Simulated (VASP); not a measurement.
Level of theory: PBEsol GGA, VASP's PBE PAW potentials (set 64) (plane waves; VASP).

The input files of a VASP run:

File POSCAR:
```
HgI2
1.0
  2.4665670000  -3.7021090000   0.0000000000
  2.4665670000   3.7021090000   0.0000000000
  0.0000000000   0.0000000000  13.9042820000
Hg I
2 4
Cartesian
  2.4665670000  -1.1588341592   0.0173803525
  2.4665670000   1.1588341592   6.9695213525
  2.4665670000  -0.7600429777   8.7749923702
  2.4665670000   0.7600429777   1.8228513702
  2.4665670000   3.0729725965   5.1576543651
  2.4665670000  -3.0729725965  12.1097953651
```

### KPOINTS
```
Automatic mesh
0
Gamma
4 4 1
0 0 0
```

INCAR:
```
SYSTEM  =  HgI2
PREC  =  Accurate; ENCUT  =  300; LREAL  =  .FALSE.
LASPH  =  .TRUE.
EDIFF  =  1E-6; NELM  =  100; ALGO  =  Normal
LMAXMIX  =  6
ISMEAR  =  0; SIGMA  =  0.01
GGA  =  PS
ISIF  =  2
LWAVE  =  .FALSE.; LCHARG  =  .FALSE.
```

POTCAR, in this order: Hg I (PBE.64 set). Program: vasp_std.

Output of the run:

### OSZICAR
```
       N       E                     dE             d eps       ncg     rms          rms(c)
DAV:   1     0.270654181695E+03    0.27065E+03   -0.15847E+04   434   0.899E+02
DAV:   2     0.682624343326E+01   -0.26383E+03   -0.25836E+03   553   0.233E+02
DAV:   3    -0.101849335199E+02   -0.17011E+02   -0.16944E+02   511   0.617E+01
DAV:   4    -0.105192559928E+02   -0.33432E+00   -0.33389E+00   525   0.878E+00
DAV:   5    -0.105223612434E+02   -0.31053E-02   -0.31025E-02   532   0.957E-01    0.110E+01
DAV:   6    -0.966933591474E+01    0.85303E+00   -0.19724E+00   466   0.133E+01    0.914E+00
DAV:   7    -0.960811818776E+01    0.61218E-01   -0.76486E-01   476   0.422E+00    0.394E+00
DAV:   8    -0.960014372316E+01    0.79745E-02   -0.11595E-01   497   0.288E+00    0.934E-01
DAV:   9    -0.959960498533E+01    0.53874E-03   -0.15738E-02   476   0.115E+00    0.341E-01
DAV:  10    -0.959930949409E+01    0.29549E-03   -0.18565E-03   532   0.353E-01    0.119E-01
DAV:  11    -0.959932321559E+01   -0.13721E-04   -0.40400E-04   477   0.121E-01    0.527E-02
DAV:  12    -0.959934150365E+01   -0.18288E-04   -0.59335E-05   532   0.511E-02    0.261E-02
DAV:  13    -0.959934762057E+01   -0.61169E-05   -0.11371E-05   462   0.248E-02    0.150E-02
DAV:  14    -0.959934966393E+01   -0.20434E-05   -0.42926E-06   462   0.827E-03    0.911E-03
DAV:  15    -0.959934960669E+01    0.57236E-07   -0.32788E-07   308   0.340E-03
   1 F= -.95993496E+01 E0= -.95993496E+01  d E =-.136322E-23
```

File OUTCAR:
```
------------------------ aborting loop because EDIFF is reached ----------------------------------------
  FORCE on cell =-STRESS in cart. coord.  units (eV):
  Direction    XX          YY          ZZ          XY          YZ          ZX
  --------------------------------------------------------------------------------------
  Total       -0.7854716     -0.4504388     -0.6301319      0.0000000      0.0000000      0.0000000
  in kB       -4.9558756     -2.8420105     -3.9757711      0.0000000      0.0000000      0.0000000
  external PRESSURE =      -3.9245524 kB  Pullay stress =       0.0000000 kB
  volume of cell :      253.93
      direct lattice vectors                 reciprocal lattice vectors
     2.466567000 -3.702109000  0.000000000     0.202710893 -0.135058152  0.000000000
     2.466567000  3.702109000  0.000000000     0.202710893  0.135058152  0.000000000
     0.000000000  0.000000000 13.904282000     0.000000000  0.000000000  0.071920290
 POSITION                                       TOTAL-FORCE (eV/Angst)
 -----------------------------------------------------------------------------------
      2.46657     -1.15883      0.01738         0.000000      0.002938      0.001826
      2.46657      1.15883      6.96952         0.000000     -0.002938      0.001826
      2.46657     -0.76004      8.77499         0.000000     -0.057911      0.006745
      2.46657      0.76004      1.82285         0.000000      0.057911      0.006745
      2.46657      3.07297      5.15765         0.000000      0.047298     -0.008571
      2.46657     -3.07297     12.10980         0.000000     -0.047298     -0.008571
 -----------------------------------------------------------------------------------
    total drift:                                0.000000      0.000000     -0.000724
  FREE ENERGIE OF THE ION-ELECTRON SYSTEM (eV)
  ---------------------------------------------------
  free  energy   TOTEN  =        -9.5993496067 eV

  energy  without entropy=       -9.5993496067  energy(sigma->0) =       -9.59934961
```
(Selected blocks of OUTCAR.)

The structure comes from a computed database's HgI2 entry (Cmc2_1); how it stands against other phases isn't given here. The cell was not relaxed at this level. The k-mesh is coarse (spacing up to 0.45 per Å, 2π included), so the numbers may not be converged in it.
